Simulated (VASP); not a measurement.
# Ni16I (I/Ni(111)) in VASP: single point with PBE

Aim: the single point of Ni16I (I/Ni(111)) with PBE.

Everything below comes from runs of VASP 6.6.1. Logs are shortened: lines on timing, memory, paths and dates and some standing lists are left out, and cuts for length are marked.

### Step 1. The cell of the first run

The cell holds a slab with vacuum, 17 atoms: a = 4.978 Å, b = 4.978 Å, c = 26.422 Å, α = 90.00°, β = 90.00°, γ = 60.00°.

### Step 2. Single point, PBE, collinear spin, ferromagnetic start

Contents of INCAR:

```
ALGO = Normal ; DIPOL = 0.5 0.5 0.467
EDIFF = 1E-6 ; ENCUT = 520
GGA = PE ; IDIPOL = 3
ISIF = 2 ; ISMEAR = -1
ISPIN = 2 ; KPAR = 4
LASPH = T ; LCHARG = F
LDIPOL = T ; LMAXMIX = 4
LORBIT = 11 ; LREAL = Auto
LWAVE = F ; MAGMOM = 0.7 0.7 0.7 0.7 0.7 0.7 0.7 0.7 0.7 0.7 0.7 0.7 0.7 0.7 0.7 0.7 0
NBANDS = 102 ; NELM = 150
PREC = Accurate ; SIGMA = 0.1
```

Contents of KPOINTS:

```
k-points
0
Gamma
  7 7 1
```

Contents of POSCAR:

```
Ni16I
1.0
    4.9780317395      0.0000000000      0.0000000000
    2.4890158698      4.3111019473      0.0000000000
    0.0000000000      0.0000000000     26.4224776190
Ni I
16 1
Direct
    0.0000000000      0.0000000000      0.3406190793
    0.1666666667      0.1666666667      0.4175336282
    0.3330601096      0.3330601096      0.4938959903
   -0.0024369939     -0.0024369939      0.5710126167
    0.0000000000      0.5000000000      0.3406190793
    0.1666666667      0.6666666667      0.4175336282
    0.3330601096      0.8338797808      0.4938959903
   -0.0024369939      0.5048739877      0.5710126167
    0.5000000000      0.0000000000      0.3406190793
    0.6666666667      0.1666666667      0.4175336282
    0.8338797808      0.3330601096      0.4938959903
    0.5048739877     -0.0024369939      0.5710126167
    0.5000000000      0.5000000000      0.3406190793
    0.6666666667      0.6666666667      0.4175336282
    0.8333333333      0.8333333333      0.4955559497
    0.5000000000      0.5000000000      0.5685911760
    0.1666666667      0.1666666667      0.6516569893
```

Potentials or basis: VASP PAW PBE potentials, release 64 (Ni, I).

The run is started by

```console
$ cat potpaw_PBE.64/Ni/POTCAR potpaw_PBE.64/I/POTCAR > POTCAR
$ mpirun -np 4 vasp_std > vasp.out
```

OUTCAR:

```text
EDIFF = 1E-6
   ENCUT = 520
   GGA = PE
   ISIF = 2
   ISMEAR = -1
   ISPIN = 2
   LASPH = T
   LORBIT = 11
   LREAL = Auto
   NELM = 150
   PREC = Accurate

 ion  position               nearest neighbor table
   1  0.000  0.000  0.341-  10 2.49   6 2.49   2 2.49   9 2.49   9 2.49  13 2.49  13 2.49   5 2.49
                             5 2.49
   2  0.167  0.167  0.418-   3 2.48  11 2.48   7 2.48   9 2.49   5 2.49   1 2.49  10 2.49  10 2.49
                            14 2.49  14 2.49   6 2.49   6 2.49
   3  0.333  0.333  0.494-  16 2.44   2 2.48  10 2.48   6 2.48  11 2.48   7 2.48  15 2.49  15 2.49
                            11 2.49   7 2.49   8 2.50  12 2.50
   4  0.998  0.998  0.571-  15 2.45  12 2.45   8 2.45  16 2.49  16 2.49   7 2.50  11 2.50  12 2.53
                             8 2.53  17 2.58
   5  0.000  0.500  0.341-  14 2.49   2 2.49   6 2.49  13 2.49  13 2.49   9 2.49   9 2.49   1 2.49
                             1 2.49
   6  0.167  0.667  0.418-   7 2.48   3 2.48  13 2.49   1 2.49   5 2.49  14 2.49  14 2.49  10 2.49
                            10 2.49   2 2.49   2 2.49  15 2.51
   7  0.333  0.834  0.494-  16 2.44   2 2.48   6 2.48  14 2.48  11 2.48   3 2.48  15 2.49  15 2.49
                            11 2.49   3 2.49  12 2.50   4 2.50
   8  0.998  0.505  0.571-  15 2.45  12 2.45   4 2.45  16 2.49  16 2.49  11 2.50   3 2.50  12 2.53
                             4 2.53  17 2.58
   9  0.500  0.000  0.341-   2 2.49  14 2.49  10 2.49   1 2.49   1 2.49   5 2.49   5 2.49  13 2.49
                            13 2.49
  10  0.667  0.167  0.418-  11 2.48   3 2.48   1 2.49  13 2.49   9 2.49   2 2.49   2 2.49   6 2.49
                             6 2.49  14 2.49  14 2.49  15 2.51
  11  0.834  0.333  0.494-  16 2.44   2 2.48  10 2.48  14 2.48   3 2.48   7 2.48  15 2.49  15 2.49
                             3 2.49   7 2.49   8 2.50   4 2.50
  12  0.505  0.998  0.571-  15 2.45   4 2.45   8 2.45  16 2.49  16 2.49   7 2.50   3 2.50   4 2.53
                             8 2.53  17 2.58
  13  0.500  0.500  0.341-   6 2.49  10 2.49  14 2.49   5 2.49   5 2.49   1 2.49   1 2.49   9 2.49
                             9 2.49
  14  0.667  0.667  0.418-   7 2.48  11 2.48   5 2.49   9 2.49  13 2.49   6 2.49   6 2.49   2 2.49
                             2 2.49  10 2.49  10 2.49  15 2.51
  15  0.833  0.833  0.496-  12 2.45   4 2.45   8 2.45   7 2.49  11 2.49   3 2.49   3 2.49   7 2.49
                            11 2.49  14 2.51   6 2.51  10 2.51
  16  0.500  0.500  0.569-  11 2.44   3 2.44   7 2.44   8 2.49  12 2.49   4 2.49   4 2.49   8 2.49
                            12 2.49
  17  0.167  0.167  0.652-  12 2.58   8 2.58   4 2.58

  LATTYP: Found a hexagonal cell.
 ALAT       =     4.9780317396
 C/A-ratio  =     5.3078162216

  Lattice vectors:

 A1 = (  -2.4890158698,  -4.3111019473,   0.0000000000)
 A2 = (   4.9780317395,   0.0000000000,   0.0000000000)
 A3 = (   0.0000000000,   0.0000000000,  26.4224776190)

Analysis of symmetry for initial positions (statically):
=====================================================================
 Subroutine PRICEL returns:
 Original cell was already a primitive cell.

 Routine SETGRP: Setting up the symmetry group for a
 hexagonal supercell.

 Subroutine GETGRP returns: Found  6 space group operations
 (whereof  2 operations were pure point group operations)
 out of a pool of 24 trial point group operations.

The static configuration has the point symmetry C_1h.
 The point group associated with its full space group is C_3v.

Analysis of symmetry for dynamics (positions and initial velocities):
=====================================================================
 Subroutine PRICEL returns:
 Original cell was already a primitive cell.

 Routine SETGRP: Setting up the symmetry group for a
 hexagonal supercell.

 Subroutine GETGRP returns: Found  6 space group operations
 (whereof  2 operations were pure point group operations)
 out of a pool of 24 trial point group operations.

The dynamic configuration has the point symmetry C_1h.
 The point group associated with its full space group is C_3v.

Analysis of structural, dynamic, and magnetic symmetry:
=====================================================================
 Subroutine PRICEL returns:
 Original cell was already a primitive cell.

 Routine SETGRP: Setting up the symmetry group for a
 hexagonal supercell.

 Subroutine GETGRP returns: Found  6 space group operations
 (whereof  2 operations were pure point group operations)
 out of a pool of 24 trial point group operations.

The overall configuration has the point symmetry C_1h.
 The point group associated with its full space group is C_3v.

 Subroutine INISYM returns: Found  6 space group operations
 (whereof  2 operations are pure point group operations),
 and found     1 'primitive' translations

----------------------------------------------------------------------------------------

                                     Primitive cell

  volume of cell :     567.0476

[... 78 lines left out ...]
  0.428571 -0.000000  0.000000      6.000000
  0.285714  0.142857  0.000000      6.000000
  0.428571  0.142857  0.000000     12.000000
 -0.428571  0.142857  0.000000      6.000000
 -0.428571  0.285714  0.000000      6.000000
   k-points           NKPTS =      8   k-points in BZ     NKDIM =      8   number of bands    NBANDS=    102
   number of dos      NEDOS =    301   number of ions     NIONS =     17
   total plane-waves  NPLWV = 320000
   dimension x,y,z NGX =    40 NGY =   40 NGZ =  200
   dimension x,y,z NGXF=    80 NGYF=   80 NGZF=  400
   ions per type =              16   1
   NGX,Y,Z   is equivalent  to a cutoff of  13.36, 13.36, 12.58 a.u.
   NGXF,Y,Z  is equivalent  to a cutoff of  26.72, 26.72, 25.17 a.u.
 SYSTEM =  unknown system
   PREC   = accura    normal or accurate (medium, high low for compatibility)
   ISTART =      0    job   : 0-new  1-cont  2-samecut
   ICHARG =      2    charge: 1-file 2-atom 10-const
   ISPIN  =      2    spin polarized calculation?
   LNONCOLLINEAR =      F non collinear calculations
   LSORBIT =      F    spin-orbit coupling
   LASPH  =      T    aspherical Exc in radial PAW
   ENCUT  =  520.0 eV  38.22 Ry    6.18 a.u.   9.26  9.26 49.13*2*pi/ulx,y,z
   NELM   =    150;   NELMIN=  2; NELMDL= -5     # of ELM steps
   EDIFF  = 0.1E-05   stopping-criterion for ELM
   LREAL  =      T    real-space projection
   EDIFFG = 0.1E-04   stopping-criterion for IOM
   NSW    =      0    number of steps for IOM
   IBRION =     -1    ionic relax: 0-MD 1-quasi-New 2-CG
   NFREE  =      0    steps in history (QN), initial steepest desc. (CG)
   ISIF   =      2    stress and relaxation
   ISYM   =      2    0-nonsym 1-usesym 2-fastsym
   POTIM  = 0.5000    time-step for ionic-motion
   TEBEG  =    0.0;   TEEND  =   0.0 temperature during run
   PSTRESS=    0.0 pullay stress
   NELECT =     167.0000    total number of electrons
   NUPDOWN=      -1.0000    fix difference up-down
   EMIN   =  10.00;   EMAX   =-10.00  energy-range for DOS
   EFERMI =   0.00;   METHOD = LEGACY
   ISMEAR =    -1;   SIGMA  =   0.10  broadening in eV -4-tet -1-fermi 0-gaus
   EFERMI_NEDOS =   21; number of points for ismear=-14 and -15
   IALGO  =     38    algorithm
   IMIX   =      4    mixing-type and parameters
     AMIX     =   0.40;   BMIX     =  1.00
     AMIX_MAG =   1.60;   BMIX_MAG =  1.00
  volume/ion in A,a.u.               =      33.36       225.10
  Fermi-wavevector in a.u.,A,eV,Ry     =   1.089199  2.058287 16.141327  1.186354
  Thomas-Fermi vector in A             =   2.225397
   LORBIT       =     11    0 simple, 1 ext, 2 COOP (PROOUT), +10 PAW based schemes
   GGA     = PE    functional components
   LHFCALC =     F    Hartree Fock is set to
   AEXX    =    0.0000 exact exchange contribution
   IVDW    =     0    specifies the selected vdW correction
   LEPSILON=     F    determine dielectric tensor
   LRPA    =     F    only Hartree local field effects (RPA)
 spin polarized calculation
  energy-cutoff  :      520.00
  volume of cell :      567.05
 maximum number of plane-waves:     15296
 NGX is ok and might be reduce to    40
   NGX = 19   NGY = 19   NGZ = 99

 dipolmoment           0.000000      0.000000      0.318686 electrons x Angstroem

 number of electron     167.0000023 magnetization      10.1407279

 dipolmoment           0.000000      0.000000     -0.080459 electrons x Angstroem

 Free energy of the ion-electron system (eV)
  ---------------------------------------------------
  ext. energy  EPLUGINS =         0.00000000
  ---------------------------------------------------
  free energy    TOTEN  =       -85.99479029 eV

  energy without entropy =      -85.04812245  energy(sigma->0) =      -85.52145637

 E-fermi :   0.2533     XC(G=0):  -5.2857

 val. band max:        0.2521221014   @ k =   0.4286   0.1429   0.0000
 cond. band min:       0.2535230446   @ k =   0.0000   0.0000   0.0000
 fundamental gap:      0.0014009431
 Fermi energy:         0.2533398374

 spin component 1

 k-point     1 :       0.0000    0.0000    0.0000
  band No.  band energies     occupation
      1     -13.2797      1.00000
      2      -8.2725      1.00000
      3      -6.9800      1.00000
      4      -5.5150      1.00000
      5      -4.6967      1.00000
      6      -4.3875      1.00000
[... 773 lines left out ...]
     94       2.6448      0.00000
     95       3.2772      0.00000
 Fermi energy:         0.2533398374

 spin component 2

 k-point     1 :       0.0000    0.0000    0.0000
  band No.  band energies     occupation
      1     -13.2333      1.00000
      2      -8.3036      1.00000
      3      -6.9978      1.00000
      4      -5.4514      1.00000
      5      -4.4275      1.00000
      6      -3.9706      1.00000
[... 773 lines left out ...]
     94       2.9317      0.00000
     95       3.5229      0.00000
 [bands above 95 left out]

------------------------ aborting loop because EDIFF is reached ----------------------------------------

 vacuum level on the upper side and lower side of the slab       (xc-potential included)        -0.393         0.284

  FORCE on cell =-STRESS in cart. coord.  units (eV):
  Direction    XX          YY          ZZ          XY          YZ          ZX
  --------------------------------------------------------------------------------------
  -------------------------------------------------------------------------------------
  Total       -3.8352807     -3.8352807     -1.2123050     -0.0000000      0.0000000      0.0000000
  in kB      -10.8364803    -10.8364803     -3.4253345     -0.0000000      0.0000000      0.0000000
  external PRESSURE =      -8.3660984 kB  Pullay stress =       0.0000000 kB

 VOLUME and BASIS-vectors are now :
 -----------------------------------------------------------------------------
  energy-cutoff  :      520.00
  volume of cell :      567.05
      direct lattice vectors                 reciprocal lattice vectors
     4.978031740  0.000000000  0.000000000     0.200882608 -0.115979628  0.000000000
     2.489015870  4.311101947  0.000000000     0.000000000  0.231959256  0.000000000
     0.000000000  0.000000000 26.422477619     0.000000000  0.000000000  0.037846564

 POSITION                                       TOTAL-FORCE (eV/Angst)
 -----------------------------------------------------------------------------------
      0.00000      0.00000      9.00000        -0.003406     -0.001966      0.148185
      1.24451      0.71852     11.03227         0.000000     -0.000000     -0.143318
      2.48698      1.43586     13.04996         0.001620      0.000935      0.004092
      7.44885      4.30060     15.08757        -0.001839     -0.001062      0.004071
      1.24451      2.15555      9.00000         0.000000      0.003933      0.148185
      2.48902      2.87407     11.03227        -0.031527      0.018202     -0.141291
[... 9 lines left out ...]
      3.73352      2.15555     15.02359         0.000000     -0.000000      0.004436
      1.24451      0.71852     17.21839         0.000000     -0.000000     -0.024339
 -----------------------------------------------------------------------------------
    total drift:                               -0.000003     -0.000002      0.006654

  FREE ENERGIE OF THE ION-ELECTRON SYSTEM (eV)
  ---------------------------------------------------
  free  energy   TOTEN  =       -85.9947902912 eV

  energy  without entropy=      -85.0481224533  energy(sigma->0) =      -85.52145637

 vacuum level on the upper side and lower side of the slab         4.693         5.420

 total charge

# of ion       s       p       d       tot
------------------------------------------
    1        0.488   0.379   8.304   9.171
    2        0.493   0.497   8.315   9.305
    3        0.497   0.499   8.312   9.309
    4        0.472   0.448   8.348   9.268
    5        0.488   0.379   8.304   9.171
    6        0.492   0.492   8.315   9.299
[... 9 lines left out ...]
   16        0.480   0.385   8.340   9.205
   17        1.509   2.716   0.046   4.271
--------------------------------------------------
tot          9.313   9.943 133.151 152.408

 magnetization (x)

# of ion       s       p       d       tot
------------------------------------------
    1       -0.006  -0.023   0.692   0.664
    2       -0.008  -0.025   0.691   0.658
    3       -0.006  -0.024   0.691   0.662
    4       -0.008  -0.021   0.625   0.596
    5       -0.006  -0.023   0.692   0.664
    6       -0.007  -0.026   0.693   0.660
[... 9 lines left out ...]
   16       -0.009  -0.022   0.702   0.671
   17        0.002   0.047  -0.000   0.049
--------------------------------------------------
tot         -0.105  -0.324  10.771  10.342
```

It took 40 min on 4 MPI ranks of Intel Xeon Platinum 8488C (Sapphire Rapids), shared host; peak memory 1.3 GiB.

What came out:

```
Free energy                                           : -85.9948 eV
Largest force                                         : 0.148 eV/Å
Net moment                                            : 10.14 μB per cell
Site moments                                          : Ni +0.66, +0.60, +0.67, +0.55; I +0.05 μB
Valence electrons inside the program's atomic spheres : Ni 9.17, 9.30, 9.31, 9.27, 9.32, 9.21; I 4.27
```

Forces in eV/Å, atoms in the order of the input:
```
Ni  -0.003 -0.002  0.148
Ni   0.000  0.000 -0.143
Ni   0.002  0.001  0.004
Ni  -0.002 -0.001  0.004
Ni   0.000  0.004  0.148
Ni  -0.032  0.018 -0.141
Ni   0.000 -0.002  0.004
Ni   0.000  0.002  0.004
Ni   0.003 -0.002  0.148
Ni   0.000 -0.036 -0.141
Ni  -0.002  0.001  0.004
Ni   0.002 -0.001  0.004
Ni   0.000  0.000  0.122
Ni   0.032  0.018 -0.141
Ni   0.000  0.000 -0.004
Ni   0.000  0.000  0.004
I    0.000  0.000 -0.024
```

Caveat: spin-orbit coupling is left out, which moves the levels of the heavy elements.
